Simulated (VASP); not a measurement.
These are PBE GGA, VASP's PBE PAW potentials (set 64) (plane waves; VASP) values and carry that method's errors.

VASP ran on this input.

**POSCAR**
```
Ga35N36
1
    4.8683178927    -8.4321738171     0.0000000000
    4.8683178927     8.4321738171     0.0000000000
    0.0000000000     0.0000000000    10.5562839806
Ga N
35 36
Direct
  0.2222220000   0.1111110000   0.2500000000
  0.1111110000   0.2222220000   0.0000000000
  0.2222220000   0.1111110000   0.7500000000
  0.1075820000   0.2211740000   0.4992540000
  0.2161800000   0.4414330000   0.2457970000
  0.1111110000   0.5555560000   0.0000000000
  0.2260990000   0.4435850000   0.7485860000
  0.1102450000   0.5540330000   0.5045960000
  0.2222220000   0.7777780000   0.2500000000
  0.1111110000   0.8888890000   0.0000000000
  0.2222220000   0.7777780000   0.7500000000
  0.1111110000   0.8888890000   0.5000000000
  0.5555560000   0.1111110000   0.2500000000
  0.4444440000   0.2222220000   0.0000000000
  0.5555560000   0.1111110000   0.7500000000
  0.4461440000   0.2185300000   0.4976840000
  0.5575120000   0.4476160000   0.2539430000
  0.4444440000   0.5555560000   0.0000000000
  0.5498240000   0.4400290000   0.7534860000
  0.5581610000   0.7801050000   0.2519340000
  0.4444440000   0.8888890000   0.0000000000
  0.5520890000   0.7769580000   0.7461350000
  0.4382820000   0.8851620000   0.5028080000
  0.8888890000   0.1111110000   0.2500000000
  0.7777780000   0.2222220000   0.0000000000
  0.8888890000   0.1111110000   0.7500000000
  0.7777780000   0.2222220000   0.5000000000
  0.8888890000   0.4444440000   0.2500000000
  0.7777780000   0.5555560000   0.0000000000
  0.8888890000   0.4444440000   0.7500000000
  0.7761510000   0.5563760000   0.5044320000
  0.8888890000   0.7777780000   0.2500000000
  0.7777780000   0.8888890000   0.0000000000
  0.8888890000   0.7777780000   0.7500000000
  0.7837010000   0.8916840000   0.5036520000
  0.2222220000   0.1111110000   0.4385000000
  0.1111110000   0.2222220000   0.1885000000
  0.2222220000   0.1111110000   0.9385000000
  0.1111110000   0.2222220000   0.6885000000
  0.2230530000   0.4445900000   0.4340300000
  0.1111110000   0.5555560000   0.1885000000
  0.2222220000   0.4444440000   0.9385000000
  0.1111110000   0.5555560000   0.6885000000
  0.2222220000   0.7777780000   0.4385000000
  0.1111110000   0.8888890000   0.1885000000
  0.2222220000   0.7777780000   0.9385000000
  0.1111110000   0.8888890000   0.6885000000
  0.5555560000   0.1111110000   0.4385000000
  0.4444440000   0.2222220000   0.1885000000
  0.5555560000   0.1111110000   0.9385000000
  0.4444440000   0.2222220000   0.6885000000
  0.5519610000   0.4441200000   0.4357410000
  0.4444440000   0.5555560000   0.1885000000
  0.5555560000   0.4444440000   0.9385000000
  0.4435710000   0.5493320000   0.6877560000
  0.5515470000   0.7788450000   0.4339510000
  0.4444440000   0.8888890000   0.1885000000
  0.5555560000   0.7777780000   0.9385000000
  0.4444440000   0.8888890000   0.6885000000
  0.8888890000   0.1111110000   0.4385000000
  0.7777780000   0.2222220000   0.1885000000
  0.8888890000   0.1111110000   0.9385000000
  0.7777780000   0.2222220000   0.6885000000
  0.8888890000   0.4444440000   0.4385000000
  0.7777780000   0.5555560000   0.1885000000
  0.8888890000   0.4444440000   0.9385000000
  0.7777780000   0.5555560000   0.6885000000
  0.8888890000   0.7777780000   0.4385000000
  0.7777780000   0.8888890000   0.1885000000
  0.8888890000   0.7777780000   0.9385000000
  0.7777780000   0.8888890000   0.6885000000
```

### KPOINTS
```
Automatic mesh
0
Gamma
1 1 1
0 0 0
```

### INCAR
```
# general
SYSTEM   =  Ga35N36
PREC     =  Normal
ENCUT    =  400
LREAL    =  Auto
LASPH    =  T
ISYM     =  0
NELECT   =  284.0

# electronic loop
EDIFF    =  1E-5
NELM     =  100
NELMIN   =  4
ALGO     =  Fast
LMAXMIX  =  4

# smearing
ISMEAR   =  0
SIGMA    =  0.05

# functional
GGA      =  PE

# spin
ISPIN    =  2
MAGMOM   =  71*0.0282
NUPDOWN  =  2

# ions
IBRION   =  2
NSW      =  60
ISIF     =  2
EDIFFG   =  -0.03

# output
LWAVE    =  T
LCHARG   =  F
LORBIT   =  10
```

POTCAR, in this order: Ga N (PBE.64 set). Program: vasp_gam.

What VASP printed:

File OSZICAR:
```
...
  11 F= -.42620105E+03 E0= -.42618422E+03  d E =-.896808E-02  mag=     2.0000
       N       E                     dE             d eps       ncg     rms          rms(c)
DAV:   1    -0.426201681797E+03   -0.63522E-03   -0.13703E+00   722   0.288E+00    0.241E-01
RMM:   2    -0.426203423713E+03   -0.17419E-02   -0.23422E-02   716   0.339E-01    0.115E-01
RMM:   3    -0.426204285056E+03   -0.86134E-03   -0.39701E-03   777   0.137E-01    0.776E-02
RMM:   4    -0.426204237533E+03    0.47523E-04   -0.54730E-04   731   0.512E-02    0.428E-02
RMM:   5    -0.426204228893E+03    0.86400E-05   -0.22877E-04   718   0.328E-02    0.155E-02
RMM:   6    -0.426204233320E+03   -0.44271E-05   -0.48463E-05   528   0.144E-02
  12 F= -.42620423E+03 E0= -.42618748E+03  d E =-.318693E-02  mag=     2.0000
       N       E                     dE             d eps       ncg     rms          rms(c)
DAV:   1    -0.426204246898E+03   -0.18005E-04   -0.94904E-03   856   0.239E-01    0.201E-02
RMM:   2    -0.426204256820E+03   -0.99220E-05   -0.14799E-04   709   0.269E-02    0.913E-03
RMM:   3    -0.426204261543E+03   -0.47228E-05   -0.21322E-05   460   0.107E-02    0.557E-03
RMM:   4    -0.426204261300E+03    0.24308E-06   -0.39272E-06   416   0.421E-03
  13 F= -.42620426E+03 E0= -.42618750E+03  d E =-.321491E-02  mag=     2.0000
       N       E                     dE             d eps       ncg     rms          rms(c)
DAV:   1    -0.426204890814E+03   -0.62927E-03   -0.57695E-01   716   0.185E+00    0.162E-01
RMM:   2    -0.426205550018E+03   -0.65920E-03   -0.96242E-03   716   0.221E-01    0.786E-02
RMM:   3    -0.426205960094E+03   -0.41008E-03   -0.16316E-03   780   0.897E-02    0.512E-02
RMM:   4    -0.426205943791E+03    0.16303E-04   -0.25023E-04   731   0.333E-02    0.273E-02
RMM:   5    -0.426205940639E+03    0.31516E-05   -0.90984E-05   685   0.211E-02
  14 F= -.42620594E+03 E0= -.42618920E+03  d E =-.167934E-02  mag=     2.0000
       N       E                     dE             d eps       ncg     rms          rms(c)
DAV:   1    -0.426205944410E+03   -0.61925E-06   -0.33753E-04   760   0.457E-02    0.729E-03
RMM:   2    -0.426205944525E+03   -0.11507E-06   -0.64671E-06   431   0.579E-03    0.391E-03
RMM:   3    -0.426205944771E+03   -0.24567E-06   -0.10066E-06   324   0.253E-03    0.228E-03
RMM:   4    -0.426205944783E+03   -0.12593E-07   -0.25960E-07   177   0.162E-03
  15 F= -.42620594E+03 E0= -.42618920E+03  d E =-.168348E-02  mag=     2.0000
       N       E                     dE             d eps       ncg     rms          rms(c)
DAV:   1    -0.426206143404E+03   -0.19863E-03   -0.42763E-01   716   0.161E+00    0.136E-01
RMM:   2    -0.426206669007E+03   -0.52560E-03   -0.70973E-03   716   0.188E-01    0.619E-02
RMM:   3    -0.426206933639E+03   -0.26463E-03   -0.12137E-03   782   0.764E-02    0.418E-02
RMM:   4    -0.426206923164E+03    0.10475E-04   -0.16953E-04   735   0.279E-02    0.235E-02
RMM:   5    -0.426206918678E+03    0.44864E-05   -0.72552E-05   669   0.185E-02
  16 F= -.42620692E+03 E0= -.42619014E+03  d E =-.973895E-03  mag=     2.0000
       N       E                     dE             d eps       ncg     rms          rms(c)
DAV:   1    -0.426206922939E+03    0.22572E-06   -0.20054E-03   856   0.111E-01    0.103E-02
RMM:   2    -0.426206924394E+03   -0.14551E-05   -0.29004E-05   475   0.120E-02    0.485E-03
RMM:   3    -0.426206925316E+03   -0.92212E-06   -0.36938E-06   403   0.486E-03    0.264E-03
RMM:   4    -0.426206925197E+03    0.11865E-06   -0.54448E-07   220   0.194E-03
  17 F= -.42620693E+03 E0= -.42619015E+03  d E =-.980414E-03  mag=     2.0000
       N       E                     dE             d eps       ncg     rms          rms(c)
DAV:   1    -0.426206759902E+03    0.16541E-03   -0.26165E-01   716   0.128E+00    0.101E-01
RMM:   2    -0.426207109987E+03   -0.35008E-03   -0.45217E-03   716   0.150E-01    0.469E-02
RMM:   3    -0.426207243041E+03   -0.13305E-03   -0.76807E-04   782   0.600E-02    0.332E-02
RMM:   4    -0.426207232767E+03    0.10274E-04   -0.10346E-04   696   0.224E-02    0.188E-02
RMM:   5    -0.426207230414E+03    0.23536E-05   -0.48252E-05   595   0.152E-02
  18 F= -.42620723E+03 E0= -.42619050E+03  d E =-.305217E-03  mag=     2.0000
       N       E                     dE             d eps       ncg     rms          rms(c)
DAV:   1    -0.426207264952E+03   -0.32185E-04   -0.26352E-02   744   0.408E-01    0.317E-02
RMM:   2    -0.426207297231E+03   -0.32279E-04   -0.42886E-04   716   0.461E-02    0.146E-02
RMM:   3    -0.426207308927E+03   -0.11696E-04   -0.66868E-05   590   0.182E-02    0.969E-03
RMM:   4    -0.426207307926E+03    0.10012E-05   -0.96672E-06   418   0.696E-03
  19 F= -.42620731E+03 E0= -.42619056E+03  d E =-.382729E-03  mag=     2.0000
       N       E                     dE             d eps       ncg     rms          rms(c)
DAV:   1    -0.426207217079E+03    0.91848E-04   -0.10038E-01   716   0.801E-01    0.653E-02
RMM:   2    -0.426207369381E+03   -0.15230E-03   -0.18815E-03   716   0.972E-02    0.309E-02
RMM:   3    -0.426207412779E+03   -0.43397E-04   -0.30462E-04   779   0.377E-02    0.214E-02
RMM:   4    -0.426207407629E+03    0.51498E-05   -0.44028E-05   516   0.147E-02
  20 F= -.42620741E+03 E0= -.42619071E+03  d E =-.997030E-04  mag=     2.0000
       N       E                     dE             d eps       ncg     rms          rms(c)
DAV:   1    -0.426207446095E+03   -0.33316E-04   -0.16225E-02   728   0.323E-01    0.261E-02
RMM:   2    -0.426207471748E+03   -0.25654E-04   -0.31018E-04   716   0.396E-02    0.123E-02
RMM:   3    -0.426207477506E+03   -0.57579E-05   -0.42066E-05   549   0.147E-02    0.798E-03
RMM:   4    -0.426207476565E+03    0.94115E-06   -0.69886E-06   404   0.598E-03
  21 F= -.42620748E+03 E0= -.42619076E+03  d E =-.168639E-03  mag=     2.0000
       N       E                     dE             d eps       ncg     rms          rms(c)
DAV:   1    -0.426207359210E+03    0.11830E-03   -0.54768E-02   722   0.586E-01    0.502E-02
RMM:   2    -0.426207440388E+03   -0.81177E-04   -0.10012E-03   716   0.713E-02    0.236E-02
RMM:   3    -0.426207467712E+03   -0.27324E-04   -0.16115E-04   697   0.279E-02    0.159E-02
RMM:   4    -0.426207465994E+03    0.17178E-05   -0.23672E-05   461   0.106E-02
  22 F= -.42620747E+03 E0= -.42619074E+03  d E =0.105708E-04  mag=     2.0000
       N       E                     dE             d eps       ncg     rms          rms(c)
DAV:   1    -0.426207524380E+03   -0.56668E-04   -0.16614E-02   722   0.323E-01    0.275E-02
RMM:   2    -0.426207549883E+03   -0.25503E-04   -0.30811E-04   716   0.396E-02    0.128E-02
RMM:   3    -0.426207557294E+03   -0.74105E-05   -0.43887E-05   542   0.151E-02    0.825E-03
RMM:   4    -0.426207556685E+03    0.60827E-06   -0.70839E-06   382   0.598E-03
  23 F= -.42620756E+03 E0= -.42619084E+03  d E =-.801203E-04  mag=     2.0000
       N       E                     dE             d eps       ncg     rms          rms(c)
DAV:   1    -0.426207531630E+03    0.25664E-04   -0.24775E-02   722   0.394E-01    0.340E-02
RMM:   2    -0.426207567753E+03   -0.36123E-04   -0.43980E-04   716   0.473E-02    0.159E-02
RMM:   3    -0.426207579549E+03   -0.11796E-04   -0.66402E-05   589   0.185E-02    0.104E-02
RMM:   4    -0.426207578922E+03    0.62790E-06   -0.10415E-05   435   0.720E-03
  24 F= -.42620758E+03 E0= -.42619084E+03  d E =-.222362E-04  mag=     2.0000
       N       E                     dE             d eps       ncg     rms          rms(c)
DAV:   1    -0.426207602427E+03   -0.22877E-04   -0.39305E-03   744   0.157E-01    0.135E-02
RMM:   2    -0.426207608386E+03   -0.59590E-05   -0.71201E-05   571   0.190E-02    0.626E-03
RMM:   3    -0.426207610030E+03   -0.16438E-05   -0.89876E-06   375   0.723E-03    0.393E-03
RMM:   4    -0.426207609875E+03    0.15446E-06   -0.13900E-06   295   0.284E-03
  25 F= -.42620761E+03 E0= -.42619088E+03  d E =-.531898E-04  mag=     2.0000
```

File OUTCAR:
```
------------------------ aborting loop because EDIFF is reached ----------------------------------------
  FORCE on cell =-STRESS in cart. coord.  units (eV):
  Direction    XX          YY          ZZ          XY          YZ          ZX
  --------------------------------------------------------------------------------------
  Total      -15.5534928    -15.1245384    -21.8466275     -0.0227309      0.0218744     -0.0290121
  in kB      -28.7527226    -27.9597428    -40.3864282     -0.0420212      0.0404377     -0.0536328
  external PRESSURE =     -32.3662979 kB  Pullay stress =       0.0000000 kB
  volume of cell :      866.68
      direct lattice vectors                 reciprocal lattice vectors
     4.868317893 -8.432173817  0.000000000     0.102704879 -0.059296690  0.000000000
     4.868317893  8.432173817  0.000000000     0.102704879  0.059296690  0.000000000
     0.000000000  0.000000000 10.556283981     0.000000000  0.000000000  0.094730305
  FREE ENERGIE OF THE ION-ELECTRON SYSTEM (eV)
  ---------------------------------------------------
  free  energy   TOTEN  =      -426.2076098751 eV

  energy  without entropy=     -426.1741508825  energy(sigma->0) =     -426.19088038

 total charge

# of ion       s       p       d       tot
------------------------------------------
    1        0.985   1.341   0.354   2.680
    2        0.988   1.349   0.358   2.695
    3        0.986   1.349   0.358   2.693
    4        0.994   1.370   0.362   2.726
    5        0.987   1.355   0.357   2.699
    6        0.988   1.349   0.358   2.694
    7        0.988   1.368   0.364   2.719
    8        0.994   1.370   0.362   2.726
    9        0.985   1.341   0.354   2.680
   10        0.986   1.345   0.356   2.687
   11        0.986   1.349   0.358   2.693
   12        0.989   1.349   0.358   2.696
   13        0.984   1.334   0.351   2.669
   14        0.988   1.349   0.358   2.694
   15        0.987   1.349   0.359   2.695
   16        0.994   1.369   0.362   2.725
   17        0.987   1.354   0.357   2.698
   18        0.982   1.329   0.352   2.663
   19        0.988   1.368   0.364   2.720
   20        0.987   1.355   0.357   2.699
   21        0.988   1.349   0.358   2.695
   22        0.988   1.368   0.364   2.720
   23        0.994   1.369   0.362   2.725
   24        0.984   1.334   0.351   2.669
   25        0.985   1.341   0.355   2.680
   26        0.987   1.349   0.359   2.695
   27        0.983   1.334   0.350   2.667
   28        0.984   1.334   0.351   2.669
   29        0.988   1.349   0.358   2.694
   30        0.987   1.349   0.359   2.695
   31        0.994   1.369   0.362   2.725
   32        0.985   1.341   0.354   2.680
   33        0.988   1.349   0.358   2.695
   34        0.986   1.348   0.358   2.693
   35        0.994   1.370   0.362   2.726
   36        1.231   2.448   0.000   3.678
   37        1.232   2.442   0.000   3.674
   38        1.231   2.448   0.000   3.678
   39        1.230   2.451   0.000   3.681
   40        1.263   2.337   0.000   3.599
   41        1.232   2.442   0.000   3.674
   42        1.234   2.439   0.000   3.673
   43        1.230   2.451   0.000   3.681
   44        1.230   2.448   0.000   3.678
   45        1.231   2.445   0.000   3.676
   46        1.231   2.447   0.000   3.678
   47        1.230   2.446   0.000   3.676
   48        1.242   2.417   0.000   3.659
   49        1.232   2.442   0.000   3.674
   50        1.230   2.447   0.000   3.677
   51        1.230   2.451   0.000   3.681
   52        1.263   2.336   0.000   3.599
   53        1.232   2.436   0.000   3.668
   54        1.234   2.439   0.000   3.673
   55        1.260   2.342   0.000   3.602
   56        1.263   2.337   0.000   3.600
   57        1.232   2.442   0.000   3.674
   58        1.234   2.440   0.000   3.673
   59        1.230   2.451   0.000   3.681
   60        1.242   2.417   0.000   3.660
   61        1.230   2.444   0.000   3.674
   62        1.230   2.447   0.000   3.678
   63        1.230   2.445   0.000   3.676
   64        1.242   2.417   0.000   3.660
   65        1.232   2.442   0.000   3.674
   66        1.230   2.447   0.000   3.678
   67        1.230   2.451   0.000   3.681
   68        1.230   2.448   0.000   3.678
   69        1.232   2.442   0.000   3.674
   70        1.231   2.447   0.000   3.678
   71        1.230   2.451   0.000   3.681
--------------------------------------------------
tot         79.043 134.817  12.520 226.380

 magnetization (x)

# of ion       s       p       d       tot
------------------------------------------
    1        0.001   0.000  -0.003  -0.002
    2        0.001   0.002  -0.002   0.001
    3        0.001  -0.000  -0.003  -0.002
    4       -0.005  -0.005   0.008  -0.001
    5       -0.003  -0.007   0.006  -0.004
    6        0.001   0.002  -0.002   0.001
    7       -0.004  -0.008   0.006  -0.006
    8       -0.005  -0.005   0.008  -0.001
    9        0.001   0.000  -0.003  -0.002
   10        0.001   0.001  -0.004  -0.002
...
```
(Selected blocks of OUTCAR.)

**CONTCAR**
```
Ga35N36
   1.00000000000000
     4.8683178927000004   -8.4321738171000007    0.0000000000000000
     4.8683178927000004    8.4321738171000007    0.0000000000000000
     0.0000000000000000    0.0000000000000000   10.5562839805999999
  Ga              N
    35    36
Direct
     0.2220465355855986    0.1111536394564424    0.2497051387470813
     0.1105727251359280    0.2214587734236949    0.9996104506683213
     0.2217204799065198    0.1102625779556805    0.7505086952165574
     0.1123252651194030    0.2213416737649399    0.5016867493502873
     0.2223253812156339    0.4445104383838998    0.2490856938388085
     0.1105877619918454    0.5555817123624388    0.9995761850999508
     0.2185328784075252    0.4423886173362417    0.7495242862390077
     0.1123129975057673    0.5575036954114267    0.5016608774153140
     0.2220081576849673    0.7774924818819200    0.2496837347010831
     0.1110501156677011    0.8888300982102928    0.0004590456773202
     0.2217522348409096    0.7776701171773573    0.7505416829827383
     0.1107769765262669    0.8886450126050657    0.4995840135572944
     0.5549521177804727    0.1107979961316875    0.2501663690112403
     0.4440886049498514    0.2214825779562295    0.9996216744304547
     0.5555820077848808    0.1109294551753146    0.7501133113791763
     0.4418948268088342    0.2213550348964443    0.5017206853538858
     0.5550087374311330    0.4445114485828146    0.2490701491478285
     0.4442541083459905    0.5554044516791221    0.9981372734737362
     0.5570257096251425    0.4424394003462468    0.7495608593850567
     0.5551057357990594    0.7773071280918294    0.2489867653383828
     0.4440881621621676    0.8890911369945661    0.9995509534348376
     0.5570955895651943    0.7810227708100813    0.7495720679610205
     0.4418309526426231    0.8869073692290175    0.5016349559138076
     0.8887731765024064    0.1108752562779868    0.2502110033402510
     0.7777493282764760    0.2221740469457359    0.0005679713103074
     0.8884622898535767    0.1109421270486045    0.7501278184584960
     0.7774119366910851    0.2219889417887569    0.4994945843626848
     0.8886861683259557    0.4446531877517981    0.2501946631593410
     0.7782068327376664    0.5556612258622374    0.9995603110626871
     0.8884386642979193    0.4437171211829117    0.7500489512742894
     0.7779663370747726    0.5575266841427613    0.5016654343808793
     0.8883647004330032    0.7775521289663913    0.2497585413714412
     0.7781982714743597    0.8890718365189708    0.9996068354753539
     0.8891389823069868    0.7777047322183164    0.7505572106571059
     0.7780229757937180    0.8870891070766991    0.5016827487872727
     0.2216635935144485    0.1104291429845038    0.4381325353429295
     0.1107097893752202    0.2215932220473117    0.1872957766505783
     0.2218848403175369    0.1105656338631937    0.9381857161595417
     0.1104085101514164    0.2208874894024088    0.6888830222276321
     0.2002296779316823    0.4333675548794048    0.4327675422360359
     0.1106554545241858    0.5557327615315134    0.1872752975594717
     0.2208224737929334    0.4436211789412945    0.9388946421794153
     0.1103789191451062    0.5557267162273619    0.6888490869827876
     0.2216286686597298    0.7777214793194910    0.4380859636262376
     0.1108260422868312    0.8887296555656661    0.1885074915692285
     0.2218747652263567    0.7777761903722039    0.9381976058635323
     0.1108651747985030    0.8885173006892286    0.6878644501518910
     0.5547595204473870    0.1105949025029541    0.4384549393721050
     0.4437923798256614    0.2215837663404749    0.1872997600141668
     0.5557833131186234    0.1111158181946777    0.9381058043537269
     0.4436361566981441    0.2209265145889588    0.6889032395892636
     0.5659023143295796    0.4334191339150812    0.4327716481998766
     0.4441444345748174    0.5554426551714591    0.1873705421364083
     0.5559355597203796    0.4436701348347441    0.9389554197440145
     0.4442387797478635    0.5552971558706482    0.7117532246235038
     0.5660330795987366    0.7991582177821959    0.4326811801345304
     0.4437569888077025    0.8888464832797303    0.1872622688655660
     0.5560055787729238    0.7787934359333868    0.9389270492992168
     0.4436487089324631    0.8889960868843032    0.6888506151587358
     0.8887480621029582    0.1107144841881997    0.4384540831656096
     0.7775011950938694    0.2221188711537619    0.1888258242221134
     0.8885431347436940    0.1111105090357677    0.9381074238790792
     0.7774814506519477    0.2218507334970720    0.6877543895078551
     0.8886902819628514    0.4446349762292276    0.4384608066412607
     0.7779475883250974    0.5558277300428753    0.1872785026886365
     0.8885234714712401    0.4439484096842496    0.9380671002832940
     0.7784793644244310    0.5557661735745238    0.6888686291908261
     0.8889551045831636    0.7777961684812450    0.4381496456914309
     0.7780309720642107    0.8889241151351347    0.1872722588974924
     0.8891683327851084    0.7778329837354586    0.9381784064047369
     0.7785345912418402    0.8890462104763643    0.6888554154239088
```

At this cut-off the stress carries a Pulay error, which pulls relaxed volumes low. The cell is charged, with a uniform compensating background. The supercell is sampled at Γ alone, which is coarse: total energies, pressure and levels can be off, energies of defects by several tenths of an eV.

The cell is a supercell with a defect, built from GaN (wurtzite): vac_Ga, charge +1. Its total moment was held at 2 μB (NUPDOWN), and no other was tried here. The entropy term of 0.03 eV shows that smearing left defect levels partly filled, with the holes shared among the nitrogens around the vacancy. A state with another moment, or a distorted one with localised holes, may lie lower.
